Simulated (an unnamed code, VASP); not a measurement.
**SnTe (honeycomb SnTe bilayer, AB): VASP beside the unnamed code**

Wanted: the spread between two codes on one cell, functional and k mesh. The cell is taken from a series of runs on this material, whose earlier steps may have relaxed, scaled, displaced or heated it; both programs get it as it stands.

Program: the unnamed code. Level of theory: plane waves, with VASP 6.6.1 beside it; LDA. Results are calculated unless marked as measured.

## (1) Set-up

The cell holds 4 atoms: 2 Te and 2 Sn. Cell: a = 4.201 Å, b = 4.201 Å, c = 23.525 Å, α = 90.0°, β = 90.0°, γ = 120.0°. Vacuum lies along c.

## (2) VASP: single point, LDA

With cell and atoms fixed, the geometry can't cause a difference; cores, projectors, grids and the points listed under the comparison can.

Lines of VASP's logs that name or quote its potential files are left out.

Input file INCAR:

```
SYSTEM = SnTe
PREC = Accurate
ENCUT = 400
EDIFF = 1E-06
NELM = 120
ISMEAR = -1
SIGMA = 0.02585
LREAL = .FALSE.
ALGO = Normal
GGA = PW92
NBANDS = 26
LORBIT = 11
LWAVE = .FALSE.
LCHARG = .FALSE.
ISIF = 2
LDIPOL = .TRUE.
IDIPOL = 3
DIPOL = 0.5 0.5 0.499
LVHAR = .TRUE.
LASPH = .TRUE.
GGA_COMPAT = .FALSE.
EFERMI = MIDGAP
NELMDL = -8
```

Input file POSCAR:

```
SnTe
1.0
    4.2005683195      0.0000000000      0.0000000000
   -2.1002841598      3.6377988750      0.0000000000
    0.0000000000      0.0000000000     23.5246094599
Te Sn
2 2
Direct
    0.6666666667      0.3333333333      0.3825780834
    0.0000000000      1.0000000000      0.5479247215
    0.3333333334      0.6666666666      0.4497331023
    0.6666666667      0.3333333333      0.6174219166
```

Input file KPOINTS:

```
Automatic mesh
0
Gamma
12 12 1
0 0 0
```

Potentials, in the order of the species: Te and Sn_d (LDA family, release 64).

The run is started by

```sh
$ mpirun -np 1 vasp_std
```

Numbers of over 12 decimals in the logs are rounded to 6 here.

The program printed:

```text
[banner, memory and clock lines left out]
running    1 mpi-ranks, on    1 nodes
 distrk:  each k-point on    1 cores,    1 groups
 distr:  one band on    1 cores,    1 groups

 POSCAR found type information on POSCAR TeSn
 POSCAR found :  2 types and       4 ions
|                                                                             |
|               ----> ADVICE to this user running VASP <----                  |
|                                                                             |
|     You enforced a specific xc type in the INCAR file but a different       |
|     [... a line on the potential file left out ...]
|     I HOPE YOU KNOW WHAT YOU ARE DOING!                                     |
|                                                                             |

 LDA part: xc-table for (Slater(with rela. corr.)+PW92), standard interpolation
 POSCAR, INCAR and KPOINTS ok, starting setup
 FFT: planning ... GRIDC
 FFT: planning ... GRID_SOFT
 FFT: planning ... GRID
 WAVECAR not read
 entering main loop
       N       E                     dE             d eps       ncg     rms          rms(c)
DAV:   1     0.261638348928E+03    0.26164E+03   -0.15946E+04  1180   0.110E+03
DAV:   2     0.865130651744E+01   -0.25299E+03   -0.24948E+03  1200   0.271E+02
DAV:   3    -0.160519017956E+02   -0.24703E+02   -0.24569E+02  1242   0.109E+02
DAV:   4    -0.170480951005E+02   -0.99619E+00   -0.99507E+00  1330   0.239E+01
DAV:   5    -0.170736222978E+02   -0.25527E-01   -0.25525E-01  1452   0.374E+00
DAV:   6    -0.170745409718E+02   -0.91867E-03   -0.91867E-03  1496   0.572E-01
DAV:   7    -0.170745628817E+02   -0.21910E-04   -0.21910E-04  1522   0.881E-02
DAV:   8    -0.170745635866E+02   -0.70481E-06   -0.70470E-06  1356   0.140E-02    0.727E+00
DAV:   9    -0.169389630132E+02    0.13560E+00   -0.27211E+00  1320   0.628E+00    0.559E+00
DAV:  10    -0.170307524231E+02   -0.91789E-01   -0.40080E+00  1378   0.565E+00    0.185E+00
DAV:  11    -0.168413822287E+02    0.18937E+00   -0.13217E+00  1162   0.388E+00    0.330E-01
DAV:  12    -0.168467149666E+02   -0.53327E-02   -0.77947E-02  1194   0.110E+00    0.234E-01
DAV:  13    -0.168463709183E+02    0.34405E-03   -0.39785E-03  1218   0.325E-01    0.194E-01
DAV:  14    -0.168463183092E+02    0.52609E-04   -0.95283E-04  1338   0.140E-01    0.172E-01
[...]
DAV:  20    -0.168466510823E+02   -0.44770E-04   -0.10927E-05   982   0.144E-02    0.246E-02
DAV:  21    -0.168466769489E+02   -0.25867E-04   -0.74097E-06  1020   0.119E-02    0.175E-02
DAV:  22    -0.168466966940E+02   -0.19745E-04   -0.37071E-06   810   0.708E-03    0.145E-02
DAV:  23    -0.168466983616E+02   -0.16676E-05   -0.61522E-07   834   0.512E-03    0.966E-03
DAV:  24    -0.168467024503E+02   -0.40886E-05   -0.81735E-07   760   0.372E-03    0.369E-03
DAV:  25    -0.168467037478E+02   -0.12975E-05   -0.21911E-07   758   0.222E-03    0.962E-04
DAV:  26    -0.168467051818E+02   -0.14341E-05   -0.10157E-07   734   0.121E-03    0.161E-03
DAV:  27    -0.168467061426E+02   -0.96075E-06   -0.18265E-07   776   0.164E-03
   1 F= -.16846706E+02 E0= -.16846515E+02  d E =-.381908E-03
```

Parts of OUTCAR (step 2):

```text
ion  position               nearest neighbor table
   1  0.667  0.333  0.383-   3 2.89   3 2.89   3 2.89
   2  0.000  0.000  0.548-   4 2.92   4 2.92   4 2.92   3 3.35   3 3.35   3 3.35
   3  0.333  0.667  0.450-   1 2.89   1 2.89   1 2.89   2 3.35   2 3.35   2 3.35
   4  0.667  0.333  0.617-   2 2.92   2 2.92   2 2.92

  LATTYP: Found a hexagonal cell.
 ALAT       =     4.2005683195
 C/A-ratio  =     5.6003396852

 Subroutine GETGRP returns: Found  6 space group operations
 (whereof  6 operations were pure point group operations)

The static configuration has the point symmetry C_3v.

 Found     19 irreducible k-points:

   k-points           NKPTS =     19   k-points in BZ     NKDIM =     19   number of bands    NBANDS=     26

   dimension x,y,z NGX =    28 NGY =   28 NGZ =  160
   dimension x,y,z NGXF=    56 NGYF=   56 NGZF=  320

   ENCUT  =  400.0 eV  29.40 Ry    5.42 a.u.   6.85  6.85 38.36*2*pi/ulx,y,z

   NELECT =      40.0000    total number of electrons

 k-points in reciprocal lattice and weights: Automatic mesh
   0.00000000  0.00000000  0.00000000       0.007
   0.08333333  0.00000000  0.00000000       0.042
   0.16666667 -0.00000000  0.00000000       0.042
   0.25000000  0.00000000  0.00000000       0.042
   0.33333333 -0.00000000  0.00000000       0.042
   0.41666667 -0.00000000  0.00000000       0.042
   0.50000000  0.00000000  0.00000000       0.021
   0.08333333  0.08333333  0.00000000       0.042
   0.16666667  0.08333333  0.00000000       0.083
[...]
0.33333333  0.25000000  0.00000000       0.083
   0.33333333  0.33333333  0.00000000       0.014

 dipolmoment           0.000000      0.000000     -0.075357 electrons x Angstroem

 average (electrostatic) potential at core
       1 -95.6993       2 -96.3999       3-107.3281       4-107.7710

 E-fermi :  -0.3582

 k-point     1 :       0.0000    0.0000    0.0000
  band No.  band energies     occupation
    ...
     16      -2.3995      2.00000
     17      -2.3995      2.00000
     18      -1.6858      2.00000
     19      -1.6858      2.00000
     20      -0.7418      2.00000
     21      -0.1203      0.00020
     22       1.2099      0.00000
     23       1.2099      0.00000
     24       1.8059      0.00000
     25       2.3109      0.00000
    ...

 k-point     2 :       0.0833    0.0000    0.0000
  band No.  band energies     occupation
    ...
     16      -2.5332      2.00000
     17      -2.4099      2.00000
     18      -2.1811      2.00000
     19      -1.7745      2.00000
     20      -0.4679      1.97169
     21       0.1423      0.00000
     22       1.0132      0.00000
     23       1.3196      0.00000
     24       1.9991      0.00000
     25       2.3644      0.00000
    ...

 k-point     3 :       0.1667   -0.0000    0.0000
  band No.  band energies     occupation
    ...
     16      -3.0444      2.00000
     17      -2.8426      2.00000
     18      -2.2534      2.00000
     19      -2.0038      2.00000
     20      -0.8367      2.00000
     21       0.3822      0.00000
     22       1.2721      0.00000
     23       1.5163      0.00000
     24       1.9525      0.00000
     25       2.6811      0.00000
    ...

  Total        0.0823395      0.0823395      0.0704032     -0.0000000      0.0000000     -0.0000000
  in kB        0.3669863      0.3669863      0.3137863     -0.0000000      0.0000000     -0.0000000
  external PRESSURE =       0.3492530 kB  Pullay stress =       0.0000000 kB

  energy-cutoff  :      400.00
  volume of cell :      359.48
      direct lattice vectors                 reciprocal lattice vectors
     4.200568320  0.000000000  0.000000000     0.238063025  0.137445751  0.000000000
    -2.100284160  3.637798875  0.000000000     0.000000000  0.274891503  0.000000000
     0.000000000  0.000000000 23.524609460     0.000000000  0.000000000  0.042508676

 POSITION                                       TOTAL-FORCE (eV/Angst)
 -----------------------------------------------------------------------------------
      2.10028      1.21260      9.00000         0.000000     -0.000000     -0.033688
      0.00000      0.00000     12.88972        -0.000000     -0.000000     -0.041376
      0.00000      2.42520     10.57980        -0.000000     -0.000000      0.037554
      2.10028      1.21260     14.52461         0.000000      0.000000      0.037510
 -----------------------------------------------------------------------------------
    total drift:                               -0.000001      0.000000     -0.001902

  FREE ENERGIE OF THE ION-ELECTRON SYSTEM (eV)
  ---------------------------------------------------
  free  energy   TOTEN  =       -16.8467061426 eV

  energy  without entropy=      -16.8463242345  energy(sigma->0) =      -16.84651519

 vacuum level on the upper side and lower side of the slab         3.434         4.326

 total charge
# of ion       s       p       d       tot
------------------------------------------
    1        1.397   1.978   0.026   3.401
    2        1.398   1.951   0.045   3.394
    3        1.321   0.911   9.990  12.222
    4        1.332   0.887   9.964  12.182
--------------------------------------------------
tot          5.448   5.726  20.024  31.198

[... 3 further parts left out ...]
```

## (3) the unnamed code: single point, LDA

The unnamed code runs on its default PAW (the set named soft_2) files.

The same cell, functional (in two slightly different forms), mesh and smearing now go to the unnamed code, which takes its cutoff from its data sets.

Input file input.yaml:

```yaml
crystal:
  lattice:
    - [4.2005683195, 0.0, 0.0]
    - [-2.1002841598, 3.637798875, 0.0]
    - [0.0, 0.0, 23.5246094599]
  atoms:
    - { symbol: Te, position: [0.6666666667, 0.3333333333, 0.3825780834] }
    - { symbol: Sn, position: [0.3333333333, 0.6666666667, 0.4497331023] }
    - { symbol: Te, position: [0.0, 0.0, 0.5479247215] }
    - { symbol: Sn, position: [0.6666666667, 0.3333333333, 0.6174219166] }
kpoints:
  mp_grid: { grid: [12, 12, 1] }
  band_path:
    path: [[0, 0, 0], [0.5, 0, 0], [0.33333333, 0.33333333, 0], [0, 0, 0]]
    npoints: 16
hamiltonian:
  xc: lda
scf:
  occupations: { method: fermi_dirac, width: 0.02585 }
  convergence: { dr2_threshold: 1.0e-10 }
efield:
  axis: 3
  dipole_correction: true
  ramp_position: 0.97
  ramp_width: 0.06
  amplitude: 0
output:
  dos: { projected: true, e_range: [-6, 5] }
  bader: true
  write_potential: true
  write_density: true
  volumetric_format: npy
  elf: true
```

The run is started by

```sh
$ dft run input.yaml --threads 4 --pin off --max-ram 6144MiB --backend cpu --events-out ev --progress --plain --runs-dir out
```

The program printed:

```text
Engine: dft, aarch64-unknown-linux-gnu
Pseudopotentials: kind: paw
Pseudopotential: Te, paw, valence charge 16, recommended cutoff 420 eV (normal), Te.paw
Pseudopotential: Sn, paw, valence charge 14, recommended cutoff 420 eV (normal), Sn.paw
Functional definition: SPW92
  exchange = slater_x
  correlation = pw_c
Crystal: 4 atoms, lattice volume = 359.475 Å³
Basis set: ecut = 420 eV, 6913 PW (Γ)
Bands: 36, of which v1, the nominal top of the filled ones, is band 30 counted from 1 (29 counted from 0)
Symmetry: 6 space group operations
Space group: P3m1 (ITA 156), of the structure as read, at distance tolerance 7.1e-5 Å
k-points: 19 of 144 (time reversal used)
Non-local potential: Te, projectors of the file, l = 0: 2, l = 1: 2, l = 2: 2, l = 3: 2
Non-local potential: Sn, projectors of the file, l = 0: 2, l = 1: 2, l = 2: 2, l = 3: 2
PAW form: soft (Blöchl's): semilocal exchange-correlation on the pseudo side does not see the compensation charge
PAW frozen core: Te, regenerated for the run's functional, and the local potential with it (the file was generated under x = pbe(κ = 0.804, μ = 0.219515), c = pbe(β = 0.066725))
PAW frozen core: Sn, regenerated for the run's functional, and the local potential with it (the file was generated under x = pbe(κ = 0.804, μ = 0.219515), c = pbe(β = 0.066725))
PAW one-centre angular grid: Te, 590 points (default); XC on 64 Gauss nodes
PAW one-centre angular grid: Sn, 590 points (default); XC on 64 Gauss nodes
Initial density: superposition of atomic densities (neutral atoms: chi_scale 0, normalization atom), corrected by the library's trained network
Initial wavefunctions: pseudopotential atomic-orbital guess
Functional: x = slater, c = lda
SCF iter   1: F=—  HF=-25413.781557 eV  |F-HF|=—  |Δ(HF+E_count)|=         —  Δρ=3.51e-3  dr2=8.96e-2  ethr=1.77e-3  p=0.065 e·Å  D=3.28e-2 V/Å  ΔV_dip=-0.77 eV  dr2_dipole=1.42e-2  V_vac-E_F(+/−)=3.78/4.55 eV  ⟨swp⟩=10.5  Hψ=3693  notcnv=0
efield: sawtooth ramp at fractional position 0.9700 (set: `efield.ramp_position`, or a place that a band, a saddle search or an elastic batch's reference lends), width 0.0600; the density the first Hamiltonian is built on has a dipole p = 0.065 e·Å; the dipole correction subtracts the counter field D = 3.28e-2 V/Å, which shifts the + side's vacuum level by -0.77 eV against the − side's; the planar-averaged density in the ramp window peaks in size at 5.7e-6 e/Å³
preconditioner: auto → Resta (q_TF=auto, 2.024 Å⁻¹)  ε∞=2.3  [insulator: Δε(μ)=0.309 eV  Ē_g=7.785 eV  σ=0.026 eV  W_gap=0.99  n_scr=56 (ndim 8)  ℏωp=8.8 eV  f_vac=0.610  D(μ)=0.02/eV (n_scr^D=0)  ε∞_Penn≈2.3  vacuum switching on, ρ_ref=4.4e-3 e/Å³]
SCF iter   2: F=—  HF=-25413.794419 eV  |F-HF|=—  |Δ(HF+E_count)|=   1.29e-2  Δρ=2.47e-3  dr2=3.74e-1  ethr=1.49e-4  p=0.118 e·Å  D=5.96e-2 V/Å  ΔV_dip=-1.40 eV  dr2_dipole=1.60e-1  V_vac-E_F(+/−)=3.56/4.97 eV  ⟨swp⟩=4.0  Hψ=1277  notcnv=0  defer=21
preconditioner: auto → LDOS  [insulator: Δε(μ)=0.141 eV  Ē_g=7.755 eV  σ=0.026 eV  W_gap=0.88  n_scr=56 (ndim 8)  ℏωp=8.8 eV  f_vac=0.610  D(μ)=0.47/eV (n_scr^D=2)  ε∞_Penn≈2.3  β→1.0]
SCF iter   3: F=—  HF=-25413.775033 eV  |F-HF|=—  |Δ(HF+E_count)|=   1.94e-2  Δρ=1.58e-3  dr2=7.34e-2  ethr=1.49e-4  p=0.056 e·Å  D=2.82e-2 V/Å  ΔV_dip=-0.66 eV  dr2_dipole=2.85e-2  V_vac-E_F(+/−)=3.93/4.60 eV  ⟨swp⟩=4.3  Hψ=1045  notcnv=0  defer=21
SCF iter   4: F=—  HF=-25413.765694 eV  |F-HF|=—  |Δ(HF+E_count)|=   9.34e-3  Δρ=4.28e-4  dr2=5.01e-3  ethr=1.22e-4  p=0.074 e·Å  D=3.72e-2 V/Å  ΔV_dip=-0.87 eV  dr2_dipole=9.34e-4  V_vac-E_F(+/−)=3.78/4.65 eV  ⟨swp⟩=3.1  Hψ=1007  notcnv=0  defer=21
SCF iter   5: F=—  HF=-25413.765158 eV  |F-HF|=—  |Δ(HF+E_count)|=   5.36e-4  Δρ=1.24e-4  dr2=4.46e-4  ethr=8.34e-6  p=0.077 e·Å  D=3.87e-2 V/Å  ΔV_dip=-0.91 eV  dr2_dipole=1.45e-5  V_vac-E_F(+/−)=3.78/4.69 eV  ⟨swp⟩=2.3  Hψ=939  notcnv=0  defer=21
SCF iter   6: F=—  HF=-25413.765094 eV  |F-HF|=—  |Δ(HF+E_count)|=   6.36e-5  Δρ=3.73e-5  dr2=1.66e-5  ethr=7.44e-7  p=0.077 e·Å  D=3.86e-2 V/Å  ΔV_dip=-0.91 eV  dr2_dipole=5.34e-6  V_vac-E_F(+/−)=3.78/4.69 eV  ⟨swp⟩=2.0  Hψ=810  notcnv=0  defer=21
SCF iter   7: F=—  HF=-25413.765096 eV  |F-HF|=—  |Δ(HF+E_count)|=   1.11e-6  Δρ=1.11e-5  dr2=5.22e-7  ethr=2.77e-8  p=0.077 e·Å  D=3.88e-2 V/Å  ΔV_dip=-0.91 eV  dr2_dipole=3.17e-8  V_vac-E_F(+/−)=3.78/4.69 eV  ⟨swp⟩=2.1  Hψ=821  notcnv=0  defer=21
SCF iter   8: F=—  HF=-25413.765007 eV  |F-HF|=—  |Δ(HF+E_count)|=   8.89e-5  Δρ=3.30e-6  dr2=5.20e-8  ethr=8.71e-10  p=0.077 e·Å  D=3.88e-2 V/Å  ΔV_dip=-0.91 eV  dr2_dipole=1.92e-11  V_vac-E_F(+/−)=3.78/4.69 eV  ⟨swp⟩=2.8  Hψ=1193  notcnv=0  defer=21
SCF iter   9: F=—  HF=-25413.765007 eV  |F-HF|=—  |Δ(HF+E_count)|=   1.82e-8  Δρ=9.30e-7  dr2=3.80e-9  ethr=8.66e-11  p=0.077 e·Å  D=3.88e-2 V/Å  ΔV_dip=-0.91 eV  dr2_dipole=8.03e-12  V_vac-E_F(+/−)=3.78/4.69 eV  ⟨swp⟩=2.1  Hψ=1164  notcnv=0  defer=21
SCF iter  10: F=—  HF=-25413.765007 eV  |F-HF|=—  |Δ(HF+E_count)|=   1.39e-9  Δρ=2.47e-7  dr2=4.11e-10  ethr=6.34e-12  p=0.077 e·Å  D=3.88e-2 V/Å  ΔV_dip=-0.91 eV  dr2_dipole=1.35e-11  V_vac-E_F(+/−)=3.78/4.69 eV  ⟨swp⟩=2.0  Hψ=1086  notcnv=0  defer=21
SCF iter  11: F=-25413.765007 eV  HF=-25413.765007 eV  |F-HF|=3.64e-11  |Δ(HF+E_count)|=  1.09e-10  Δρ=9.06e-8  dr2=5.48e-11  ethr=1.00e-12  p=0.077 e·Å  D=3.88e-2 V/Å  ΔV_dip=-0.91 eV  dr2_dipole=7.32e-12  V_vac-E_F(+/−)=3.78/4.69 eV  ⟨swp⟩=10.2  Hψ=1870  notcnv=0
SCF 1 converged in 11 iterations: F = -25413.765007 eV  dr2 = 5.48e-11
  greatest PAW one-centre occupation: 0.999 electrons in one spin orbital (limit 2), on the Te atom at site 2 (counted from 0), in its partial waves of l = 2
NSCF: frozen V_eff on 49 k-points
efield: sawtooth ramp at fractional position 0.9700 (kept from the solve that this one continues, or follows in the run), width 0.0600; the density the first Hamiltonian is built on has a dipole p = 0.077 e·Å; the dipole correction subtracts the counter field D = 3.88e-2 V/Å, which shifts the + side's vacuum level by -0.91 eV against the − side's; the planar-averaged density in the ramp window peaks in size at 3.0e-6 e/Å³
WARN: The output density's exchange-correlation potential varies sharply where the density is thin. Do not read a vacuum level from v_tot or v_xc, or from such a field of the output density. On a cell that repeats whose density bears no net charge and no dipole along the vacuum's axis use v_es (v_loc + v_h of the components); under efield.dipole_correction with no amplitude use v_es + v_field, which holds any externa [...]
SCF converged after 11 iterations
Free energy (F): -25413.765007 eV
Harris-Foulkes:  -25413.765007 eV  (|F-HF|=3.64e-11)
Internal energy: -25413.764726 eV  (E = F + TS)
E sigma→0 (E₀):  -25413.764866 eV
Entropy (-TS):   -0.000281 eV (-0.070 meV/atom)
Fermi energy:    0.551242 eV
Dipole field:    D = 0.038791 V/Å  (p = 0.077062 e·Å, saw-weighted, corrected)
Work function:   Φ+ = 3.7768 eV   Φ− = 4.6893 eV
Levels:          The Fermi level and band energies are counted from a zero that moves with the ramp; work functions are not
--- Per-component energies (eV) ---
  E_band       = -1257.617421
  E_kinetic    = 738.447781
  E_local      = -43268.972938  (includes V_loc(G=0)·N_el)
  E_nonlocal   = -665.770670
  E_hartree    = 21907.438012
  E_xc         = -1006.313915
  E_vxc        = -407.240024  (∫ρ·V_xc dr)
  E_paw        = -17005.943407  (= ΣΔE_a)
  E_vpaw       = -1469.116422  (= ΣTr[D̂ρ^β])
  E_aug_tail   = -0.000429  (compensation charges beyond the density's cutoff)
  E_efield     = 0.001495  (sawtooth field / dipole correction)
  E_vefield    = 0.159750  (∫n·V_field dr)
  E_ewald      = 13885.142227
  E_core_change = 2.207119  (= ΣΔE_core)
  E_smearing   = -0.000281  (= −TS)
  E_closure    = -0.000000  (closes the sum)
  Σ components = -25413.765007   (vs F -25413.765007, Δ=0.00e0)
--- Band table (eV; the first three rows and the last of 19) ---
  k-point 0: bands = [... 26 lower, -1.4804, -0.7555, -0.7555, 0.1604, 0.8054, 2.1361, 2.1361, 2.7230, ... 2 higher]
  k-point 1: bands = [... 26 lower, -1.4971, -1.2563, -0.8442, 0.4316, 1.0639, 1.9380, 2.2443, 2.9246, ... 2 higher]
  k-point 2: bands = [... 26 lower, -1.9212, -1.3487, -1.0730, 0.0683, 1.2983, 2.1853, 2.4372, 2.8804, ... 2 higher]
  k-point 18: bands = [... 26 lower, -2.8627, -2.6869, -1.6330, -1.4956, 1.4783, 1.6797, 2.4363, 3.8283, ... 2 higher]
--- Bader charges: 4 sites ---
  site symbol  charge [e]  shift [e]
     0     Te     -0.4399     0.0001
     1     Sn      0.5122     0.0001
     2     Te     -0.4745     0.0000
     3     Sn      0.4022     0.0000
  estimated error of the sums over rays = 2.8e-4 e
```

Elapsed: 21 s, on 4 threads of Arm Neoverse V1, shared host; peak memory 0.82 GiB.

## (4) Comparison

Known differences besides the potentials themselves: the data sets hold 60 valence electrons in the unnamed code (on its default PAW (the set named soft_2) files) and 40 in VASP; the cutoff is 420 eV in the unnamed code and 400 eV in VASP; VASP's log shows a relativistic correction to its local exchange, the unnamed code's none. Total energies have different zeros and are not compared.

Both answers:

```
              quantity  unnamed  VASP  difference
gap on the k mesh (eV)   0.240  0.220      +0.020
```

A gap on the mesh is an upper bound, since the band edges may lie between its points. Where the cell holds vacuum, a pressure given here is an average over it and none of the material.

## (5) Outcome

```json
{"difference in gap on the k mesh (single point, LDA)": "0.020 eV"}
```

The difference in gap on the k mesh is 0.020 eV (single point, LDA), within the 0.08 eV picked in this series as the mark of a large difference. The data sets hold unlike numbers of valence electrons (60 in the unnamed code and 40 in VASP), so part of the differences may come from the potentials. How closely two codes agree says nothing of how well the functional describes the real material.

[Lines on the potential files, build, host, timing and source positions are cut from VASP's logs without a mark.]

[Logs are printed without paths, hosts, clocks, repeated set-up lines and the standing remarks that a program may print on its own settings, such as how far it seeks lower states.]

[Hosts, paths, dates, database ids (printed as entryN), source tags and the programs' standing remarks are cut or masked in the printed files.]

[VASP runs that did not converge can be left out without a line of their own.]
